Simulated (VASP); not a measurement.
# CBr₂ClF: relaxation under a pulling force, by pulling force on each of the two atoms

CBr₂ClF, molecule in box, 5 atoms in the cell. PBE; PAW potentials F, C, Cl, Br (PBE set).

| Pulling force on each of the two atoms (eV/A) | Distance of the two atoms at the start (A) | Distance after relaxation (A) |
|---|---|---|
| 0 | 3.179 | 3.215 |
| 0.3 | 3.179 | 3.290 |
| 0.6 | 3.179 | 3.370 |
| 1 | 3.179 | 3.495 |

## Input of the first row

INCAR:
```
PREC = Accurate
ENCUT = 520
EDIFF = 1E-6
ISMEAR = 0
SIGMA = 0.01
LREAL = False
LASPH = True
ALGO = Normal
NELM = 100
ISIF = 2
LWAVE = False
LCHARG = False
IBRION = 2
NSW = 60
EDIFFG = -0.02
ISYM = 0
```

KPOINTS:
```
k-points
0
Gamma
  1 1 1
```

POSCAR:
```
CBr2ClF
1.0
   12.0000000000      0.0000000000      0.0000000000
    0.0000000000     12.0000000000      0.0000000000
    0.0000000000      0.0000000000     12.0000000000
F C Cl Br
1 1 1 2
Direct
    0.5912000000      0.4045958300      0.5264625000
    0.4958083300      0.4580208300      0.5077208300
    0.4109666700      0.4459708300      0.6259625000
    0.4244250000      0.3905625000      0.3797041700
    0.5296833300      0.6129375000      0.4779208300
```

Commands:
```
cat potpaw_PBE.64/F/POTCAR potpaw_PBE.64/C/POTCAR potpaw_PBE.64/Cl/POTCAR potpaw_PBE.64/Br/POTCAR > POTCAR
mpirun -np 1 vasp_gam > vasp.out
```

Changes of the last row against the first:
```
+ EFOR = 0.00000 0.00000 0.00000 0.00000 0.00000 0.00000 0.00000 0.00000 0.00000 -0.39734 -0.83944 -0.37076 0.39734 0.83944 0.37076
```

VASP 6.6.1 took 330 s on 1 core (Intel Xeon 6975P-C (Granite Rapids)), a shared host.
